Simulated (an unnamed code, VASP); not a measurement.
## KVSe3 in two plane-wave programs

One calculation is typed for both programs; each brings its own data sets. How far apart do they land? The cell is generated by rule, not measured, and may not be a known phase. The cell is taken from a series of runs on this material, whose earlier steps may have relaxed, scaled, displaced or heated it; both programs get it as it stands.

Main program and level: unnamed code; plane waves, with VASP 6.6.1 beside it; PBEsol.

## 1. The structure

Symmetry: P4mm, No. 99, tetragonal system. Conventional cell: a = 4.663 Å, b = 4.663 Å, c = 5.663 Å, α = 90.00°, β = 90.00°, γ = 90.00°. K has 12 Se at 3.30 to 3.69 Å nearest. Nearest to V lie 5 Se at 2.19 to 2.44 Å. Se has 2 V at 2.44 Å and 4 K at 3.65 to 3.69 Å nearest. Se has 1 V at 2.19 Å and 4 K at 3.30 Å nearest. Farther neighbours and most contacts between anions are not listed.

As a file:

```cif
data_structure
_symmetry_space_group_name_H-M 'P4mm'
_symmetry_Int_Tables_number 99
_cell_length_a 4.6627
_cell_length_b 4.6627
_cell_length_c 5.6631
_cell_angle_alpha 90.000
_cell_angle_beta 90.000
_cell_angle_gamma 90.000
_cell_volume 123.12
loop_
_atom_site_label
_atom_site_type_symbol
_atom_site_symmetry_multiplicity
_atom_site_Wyckoff_symbol
_atom_site_fract_x
_atom_site_fract_y
_atom_site_fract_z
_atom_site_occupancy
K1 K 1 a 0.00000 0.00000 0.97961 1
V1 V 1 b 0.50000 0.50000 0.60034 1
Se1 Se 2 c 0.50000 0.00000 0.47538 1
Se2 Se 1 b 0.50000 0.50000 0.98787 1
```

## 2. The unnamed code: relaxation of cell and atoms, PBEsol, pair 1

The unnamed code runs on its PAW soft_1 files.

The relaxed volume is the usual yardstick between codes: in a stiff, nearly cubic crystal its relative difference is about their pressure difference at one cell divided by the bulk modulus.

The input, input.yaml:

```yaml
crystal:
  lattice:
    - [4.6626976489, 0.0, 0.0]
    - [0.0, 4.6626976489, 0.0]
    - [0.0, 0.0, 5.6631124341]
  atoms:
    - { symbol: K, position: [0.0, 0.0, 0.9796131019] }
    - { symbol: V, position: [0.5, 0.5, 0.6003431694] }
    - { symbol: Se, position: [0.5, 0.0, 0.4753808464] }
    - { symbol: Se, position: [0.5, 0.5, 0.987872786] }
    - { symbol: Se, position: [0.0, 0.5, 0.4753808464] }
kpoints:
  mp_grid: { grid: [8, 8, 6] }
hamiltonian:
  xc: pbesol
  pseudopotentials: { kind: paw, paw: { folder: soft_1 }, xc_functional: pbe }
scf:
  occupations: { method: methfessel_paxton, width: 0.2 }
output:
  forces: true
  stress: true
  eigenvalues: true
relax:
  adjacent_minimum: "off"
  f_tol: 0.001
  max_steps: 60
  cell: { stress_tol: 0.01 }
```

Command:

```console
> dft run input.yaml --threads 8 --pin off --max-ram 16384MiB --backend cpu --events-out ev --progress --plain --runs-dir out
```

Numbers of over 12 decimals in the logs are rounded to 6 here.

Output:

```text
Engine: dft, aarch64-unknown-linux-gnu
Pseudopotentials: kind: paw
Pseudopotential: K, paw, valence charge 9, recommended cutoff 420 eV (normal), soft_1/K.paw
Pseudopotential: V, paw, valence charge 13, recommended cutoff 420 eV (normal), soft_1/V.paw
Pseudopotential: Se, paw, valence charge 16, recommended cutoff 420 eV (normal), soft_1/Se.paw
Functional definition: PBEsol
  exchange = pbesol_x
  correlation = pbesol_c
Crystal: 5 atoms, lattice volume = 123.120 Å³
Basis set: ecut = 420 eV, 2395 PW (Γ), exchange–correlation on 64×64×80 points (8 copies of the dense FFT grid, shifted against one another)
Bands: 42, of which v1, the nominal top of the filled ones, is band 35 counted from 1 (34 counted from 0)
Symmetry: 8 space group operations
Space group: P4mm (ITA 99), of the structure as read, at distance tolerance 5.0e-5 Å
k-points: 60 of 384 (time reversal used)
Non-local potential: K, projectors of the file, l = 0: 3, l = 1: 2, l = 2: 2
Non-local potential: V, projectors of the file, l = 0: 3, l = 1: 2, l = 2: 3, l = 3: 1
Non-local potential: Se, projectors of the file, l = 0: 2, l = 1: 2, l = 2: 3, l = 3: 1
PAW form: soft (Blöchl's): semilocal exchange-correlation on the pseudo side does not see the compensation charge
PAW frozen core: K, regenerated for the run's functional, and the local potential with it (the file was generated under x = pbe(κ = 0.804, μ = 0.219515), c = pbe(β = 0.066725))
PAW frozen core: V, regenerated for the run's functional, and the local potential with it (the file was generated under x = pbe(κ = 0.804, μ = 0.219515), c = pbe(β = 0.066725))
PAW frozen core: Se, regenerated for the run's functional, and the local potential with it (the file was generated under x = pbe(κ = 0.804, μ = 0.219515), c = pbe(β = 0.066725))
PAW one-centre angular grid: K, 110 points (default); XC on 64 Gauss nodes
PAW one-centre angular grid: V, 590 points (default); XC on 64 Gauss nodes
PAW one-centre angular grid: Se, 590 points (default); XC on 64 Gauss nodes
Initial density: superposition of atomic densities (chi_scale 0.1, normalization cell, long waves kept (reshape's long-wave potential 0.01 eV rms))
Initial wavefunctions: pseudopotential atomic-orbital guess
Functional: x = pbesol(κ = 0.804, μ = 0.123457), c = pbesol(β = 0.046)
SCF iter   1: F=—  HF=-20683.758579 eV  |F-HF|=—  |Δ(HF+E_count)|=         —  Δρ=2.09e-1  dr2=9.57e1  ethr=3.10e-3  ⟨swp⟩=7.3  Hψ=9477  notcnv=0
preconditioner: auto → Kerker (q_TF=auto, 2.483 Å⁻¹)  [metal: Δε(μ)=0.018 eV  Ē_g=9.282 eV  σ=0.200 eV  W_gap=0.07  n_scr=28 (ndim 8)  ℏωp=18.3 eV  f_vac=0.001  D(μ)=4.62/eV (n_scr^D=36)]
SCF iter   2: F=—  HF=-20678.790000 eV  |F-HF|=—  |Δ(HF+E_count)|=    4.97e0  S|Δr|=    0.00e0  Δρ=7.81e-2  dr2=1.62e1  ethr=3.10e-3  ⟨swp⟩=3.0  Hψ=4446  notcnv=0  defer=42
SCF iter   3: F=—  HF=-20677.394083 eV  |F-HF|=—  |Δ(HF+E_count)|=    1.40e0  S|Δr|=    0.00e0  Δρ=1.21e-2  dr2=4.01e-1  ethr=3.10e-3  ⟨swp⟩=2.8  Hψ=3854  notcnv=0  defer=42
SCF iter   4: F=—  HF=-20677.323373 eV  |F-HF|=—  |Δ(HF+E_count)|=   7.07e-2  S|Δr|=    0.00e0  Δρ=5.62e-3  dr2=1.11e-1  ethr=5.73e-4  ⟨swp⟩=2.5  Hψ=3320  notcnv=0  defer=21
SCF iter   5: F=—  HF=-20677.296007 eV  |F-HF|=—  |Δ(HF+E_count)|=   2.74e-2  S|Δr|=    0.00e0  Δρ=2.51e-3  dr2=2.48e-2  ethr=1.59e-4  ⟨swp⟩=2.0  Hψ=3172  notcnv=0  defer=21
SCF iter   6: F=—  HF=-20677.290485 eV  |F-HF|=—  |Δ(HF+E_count)|=   5.52e-3  S|Δr|=    0.00e0  Δρ=1.14e-3  dr2=3.38e-3  ethr=3.54e-5  ⟨swp⟩=2.1  Hψ=3363  notcnv=0  defer=19
SCF iter   7: F=—  HF=-20677.289752 eV  |F-HF|=—  |Δ(HF+E_count)|=   7.34e-4  S|Δr|=    0.00e0  Δρ=3.75e-4  dr2=4.71e-4  ethr=4.83e-6  ⟨swp⟩=2.0  Hψ=4264  notcnv=0  defer=19
SCF iter   8: F=—  HF=-20677.289571 eV  |F-HF|=—  |Δ(HF+E_count)|=   1.80e-4  S|Δr|=    0.00e0  Δρ=2.11e-4  dr2=1.22e-4  ethr=6.72e-7  ⟨swp⟩=2.0  Hψ=4482  notcnv=0  defer=19
SCF iter   9: F=—  HF=-20677.289576 eV  |F-HF|=—  |Δ(HF+E_count)|=   4.88e-6  S|Δr|=    0.00e0  Δρ=8.14e-5  dr2=1.74e-5  ethr=1.74e-7  ⟨swp⟩=2.0  Hψ=4346  notcnv=0  defer=19
SCF iter  10: F=—  HF=-20677.289634 eV  |F-HF|=—  |Δ(HF+E_count)|=   5.75e-5  S|Δr|=    0.00e0  Δρ=2.90e-5  dr2=1.63e-6  ethr=2.49e-8  ⟨swp⟩=2.0  Hψ=4561  notcnv=0  defer=19
SCF iter  11: F=—  HF=-20677.289634 eV  |F-HF|=—  |Δ(HF+E_count)|=   3.25e-7  S|Δr|=    0.00e0  Δρ=1.13e-5  dr2=2.77e-7  ethr=2.33e-9  ⟨swp⟩=2.0  Hψ=4544  notcnv=0  defer=19
SCF iter  12: F=—  HF=-20677.289634 eV  |F-HF|=—  |Δ(HF+E_count)|=   5.40e-8  S|Δr|=    0.00e0  Δρ=6.33e-6  dr2=1.16e-7  ethr=1.43e-10  ⟨swp⟩=8.8  Hψ=11465  notcnv=0
SCF iter  13: F=-20677.289634 eV  HF=-20677.289634 eV  |F-HF|=5.77e-9  |Δ(HF+E_count)|=   1.26e-8  S|Δr|=    0.00e0  Δρ=3.05e-6  dr2=2.83e-8  ethr=1.43e-10  ⟨swp⟩=4.1  Hψ=9008  notcnv=0
SCF 1 converged in 13 iterations: F = -20677.289634 eV  dr2 = 2.83e-8
[...]
SCF iter   1: F=—  HF=-20677.289577 eV  |F-HF|=—  |Δ(HF+E_count)|=         —  Δρ=1.17e-4  dr2=2.94e-5  ethr=4.19e-8  ⟨swp⟩=2.1  Hψ=9494  notcnv=0
preconditioner: auto → LDOS  [metal: Δε(μ)=0.045 eV  Ē_g=9.239 eV  σ=0.200 eV  W_gap=0.19  n_scr=28 (ndim 8)  ℏωp=18.3 eV  f_vac=0.034  D(μ)=2.44/eV (n_scr^D=14)  β→1.0]
SCF iter   2: F=—  HF=-20677.289639 eV  |F-HF|=—  |Δ(HF+E_count)|=   6.14e-5  S|Δr|=    0.00e0  Δρ=1.17e-4  dr2=4.09e-5  ethr=4.19e-8  ⟨swp⟩=2.0  Hψ=4462  notcnv=0
SCF iter   3: F=—  HF=-20677.289632 eV  |F-HF|=—  |Δ(HF+E_count)|=   6.67e-6  S|Δr|=    0.00e0  Δρ=7.96e-6  dr2=1.34e-7  ethr=4.19e-8  ⟨swp⟩=2.0  Hψ=3371  notcnv=0
SCF iter   4: F=—  HF=-20677.289633 eV  |F-HF|=—  |Δ(HF+E_count)|=   7.73e-7  S|Δr|=    0.00e0  Δρ=4.42e-6  dr2=3.14e-8  ethr=1.91e-10  ⟨swp⟩=2.0  Hψ=4538  notcnv=0
SCF iter   5: F=-20677.289633 eV  HF=-20677.289633 eV  |F-HF|=1.09e-10  |Δ(HF+E_count)|=   5.22e-9  S|Δr|=    0.00e0  Δρ=4.10e-7  dr2=2.42e-10  ethr=1.34e-12  ⟨swp⟩=3.2  Hψ=10449  notcnv=0
SCF 2 converged in 5 iterations: F = -20677.289633 eV  dr2 = 2.42e-10
  greatest PAW one-centre occupation: 1.000 electrons in one spin orbital (limit 2), on the Se atom at site 2 (counted from 0), in its partial waves of l = 2
relax step   2: F+E_penalty+E_count = -20677.28963268 eV  Δ(F+E_penalty+E_count) = +1.369e-6 eV  max|allowed force component| = 1.948e-3 eV/Å  Δτ_max = 0.0007 Å  P = -0.001 GPa  Ω = 123.158 Å³  energy of the carried Pulay correction = -6.235e-6 eV  (5 SCF iters, dr2 threshold 9.37e-10 eV, accepted)
[...]
relax step   3: F+E_penalty+E_count = -20677.28963429 eV  Δ(F+E_penalty+E_count) = -1.603e-6 eV  max|allowed force component| = 4.103e-4 eV/Å  Δτ_max = 0.0002 Å  P = -0.002 GPa  Ω = 123.152 Å³  energy of the carried Pulay correction = -5.280e-6 eV  (5 SCF iters, dr2 threshold 2.37e-10 eV, accepted)
[...]
relax step   4: F+E_penalty+E_count = -20677.28964025 eV  Δ(F+E_penalty+E_count) = -5.963e-6 eV  max|allowed force component| = 4.089e-4 eV/Å  Δτ_max = 0.0000 Å  P = -0.002 GPa  Ω = 123.152 Å³  stress off target by 5.06e-3 GPa  SCF on the basis re-selected at this cell (its energy is not comparable with the rows above)  (6 SCF iters)
basis re-selected at this cell: Δ(F+E_penalty+E_count) = -5.963e-6 eV, ΔP = -0.000 GPa vs the last step (what re-selecting the basis moved, of the pressure what is left beyond the Pulay correction that the steps carried, after the strain that the cell walked since its last selection, with what the two solves' SCF thresholds leave and, on support functions, any second-order correction that the steps lacked; it is no m [...]
SCF converged after 6 iterations
Stability not checked: this state was not tested for a lower state beside it, because cold or Methfessel-Paxton smearing, or corrected tetrahedra, fill the levels in a way that the test cannot read (fill_not_monotonic; see scf.lower_state_search)
Free energy (F): -20677.289640 eV
Harris-Foulkes:  -20677.289640 eV  (|F-HF|=3.64e-12)
Internal energy: -20677.303335 eV  (E = F + TS)
E sigma→0 (E₀):  -20677.293064 eV
Entropy (-TS):   0.013694 eV (2.739 meV/atom)
Fermi energy:    7.661353 eV
--- Per-component energies (eV) ---
  E_band       = -1523.503661
  E_kinetic    = 882.627963
  E_local      = -10690.696849  (includes V_loc(G=0)·N_el)
  E_nonlocal   = -961.736520
  E_hartree    = 5317.891196
  E_xc         = -501.150430
  E_vxc        = -579.542531  (∫ρ·V_xc dr)
  E_paw        = -8120.090455  (= ΣΔE_a)
  E_vpaw       = -809.938076  (= ΣTr[D̂ρ^β])
  E_aug_tail   = -0.000039  (compensation charges beyond the density's cutoff)
  E_ewald      = -6607.431122
  E_core_change = 3.282920  (= ΣΔE_core)
  E_smearing   = 0.013694  (= −TS)
  E_closure    = -0.000000  (closes the sum)
  Σ components = -20677.289640   (vs F -20677.289640, Δ=0.00e0)
--- Forces (eV/Å), atoms counted from 1 ---
  atom   1  K     -0.00000000    -0.00000000     0.00040889
  atom   2  V      0.00000000    -0.00000000     0.00015582
  atom   3  Se     0.00000000    -0.00000000    -0.00019783
  atom   4  Se     0.00000000    -0.00000000    -0.00016907
  atom   5  Se    -0.00000000     0.00000000    -0.00019783
  max |Σ_I F_I| component: 1.46e-8 eV/Å
--- Stress (GPa, compression-positive) ---
       -0.000362       0.000000       0.000000
        0.000000      -0.000362       0.000000
        0.000000       0.000000      -0.005064
  P = ⅓ Tr σ = -0.0019 GPa (-0.019 kbar)
--- Band table (eV; the first three rows and the last of 60) ---
  k-point 0: bands = [... 31 lower, 5.4770, 5.7221, 6.9021, 7.1749, 7.1749, 8.9836, 8.9836, 9.1565, ... 3 higher]
  k-point 1: bands = [... 31 lower, 5.3402, 5.6636, 6.9048, 7.1848, 7.1848, 8.9482, 8.9482, 9.1107, ... 3 higher]
  k-point 2: bands = [... 31 lower, 5.2040, 5.5527, 6.9102, 7.2092, 7.2092, 8.8762, 8.8762, 9.0437, ... 3 higher]
  k-point 59: bands = [... 31 lower, 4.4819, 7.1425, 7.1425, 7.8298, 7.8298, 8.1137, 8.7444, 9.1448, ... 3 higher]
--- Relaxed structure (3 steps of the walk, 3 accepted, 1 SCFs on fresh bases) ---
  F+E_penalty+E_count = -20677.28964025 eV   max|allowed force component| = 4.089e-4 eV/Å   (the final SCF, on the basis selected at the relaxed cell)
  cell:  # Å, volume = 123.1520 Å³
    - [4.663667, 0.0, 0]
    - [0.0, 4.663667, 0.0]
    - [0, 0.0, 5.662212]
  atoms:
    - { symbol: K, position: [0, 0.0, 0.979712] }
    - { symbol: V, position: [0.5, 0.5, 0.600180] }
    - { symbol: Se, position: [0.5, 0.0, 0.475456] }
    - { symbol: Se, position: [0.5, 0.5, 0.987787] }
    - { symbol: Se, position: [0, 0.5, 0.475456] }
```

Run time: 16 s. Hardware: 8 threads of Arm Neoverse V2, shared host; peak memory 0.7 GiB.

Reading the cycles: dr2 is the Hartree energy of the density residual (eV), the measure of convergence; HF is the Harris–Foulkes estimate of the energy, which meets the free energy F at convergence.

[end of part 1 of 3]

[Lines on the potential files, build, host, timing and source positions are cut from VASP's logs without a mark.]

[Logs are printed without paths, hosts, clocks, repeated set-up lines and the standing remarks that a program may print on its own settings, such as how far it seeks lower states.]

[Hosts, paths, dates, database ids (printed as entryN), source tags and the programs' standing remarks are cut or masked in the printed files.]

[VASP runs that did not converge can be left out without a line of their own.]
